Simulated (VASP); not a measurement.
```yaml
crystal:
  lattice:
    - [3.95255, 0.00000, 0.00000]
    - [0.00000, 3.95255, 0.00000]
    - [0.00000, 0.00000, 3.95255]
  atoms:
    - { symbol: Ba, position: [0.00000, 0.00000, 0.00000] }
    - { symbol: Ti, position: [0.50000, 0.50000, 0.50000] }
    - { symbol: O, position: [0.50000, 0.00000, 0.50000] }
    - { symbol: O, position: [0.00000, 0.50000, 0.50000] }
    - { symbol: O, position: [0.50000, 0.50000, 0.00000] }
```

Level of theory: LDA (Ceperley-Alder, Perdew-Zunger), VASP's LDA PAW potentials (set 64) (plane waves; VASP). Numerical set-up: 600 eV cut-off, 8×8×8 Γ-centred mesh, Gaussian smearing of 0.050 eV, potentials Ba_sv Ti_sv O.

Unless said otherwise, spin-orbit coupling is left out, though it shifts the bands of the heavy elements here.

Each row applies one change to this cell, which was relaxed at other settings and keeps the small stress of the first row; at a fixed cut-off the stress holds a Pulay part, so it need not integrate to ΔE exactly. Stress is in GPa, positive when the cell is compressed; gaps are those on the k-mesh, and 0.00 means metallic.

```csv
change,ΔE (meV/atom),σxx,σyy,σzz,"largest shear component, with its sign (GPa)",largest force (eV/Å),gap (eV)
none,0.0,-0.38,-0.38,-0.38,0.00,0.000,1.73
shear strain γ_xy = +0.5 %,0.1,-0.37,-0.37,-0.37,-0.67,0.000,1.71
shear strain γ_xy = -0.5 %,0.1,-0.37,-0.37,-0.37,0.67,0.000,1.71
shear strain γ_xy = +1.0 %,0.5,-0.36,-0.36,-0.37,-1.33,0.000,1.70
shear strain γ_xy = -1.0 %,0.5,-0.36,-0.36,-0.37,1.33,0.000,1.70
shear strain γ_xy = +1.5 %,1.2,-0.34,-0.34,-0.36,-2.00,0.000,1.69
shear strain γ_xy = -1.5 %,1.2,-0.34,-0.34,-0.36,2.00,0.000,1.69
shear strain γ_xy = +2.0 %,2.0,-0.31,-0.31,-0.35,-2.67,0.000,1.67
shear strain γ_xy = -2.0 %,2.0,-0.31,-0.31,-0.35,2.67,0.000,1.67
shear strain γ_xy = +2.5 %,3.2,-0.28,-0.28,-0.34,-3.33,0.000,1.66
shear strain γ_xy = -2.5 %,3.2,-0.28,-0.28,-0.34,3.33,0.000,1.66
shear strain γ_xy = +3.0 %,4.6,-0.25,-0.25,-0.32,-4.00,0.000,1.64
shear strain γ_xy = -3.0 %,4.6,-0.25,-0.25,-0.32,4.00,0.000,1.64
```

Failed runs are left out, and for metals the shear rows, which the mesh's noise covers.

The compound is BaTiO3 in the cubic perovskite structure, the ideal cubic form; the compound distorts at low or room temperature.
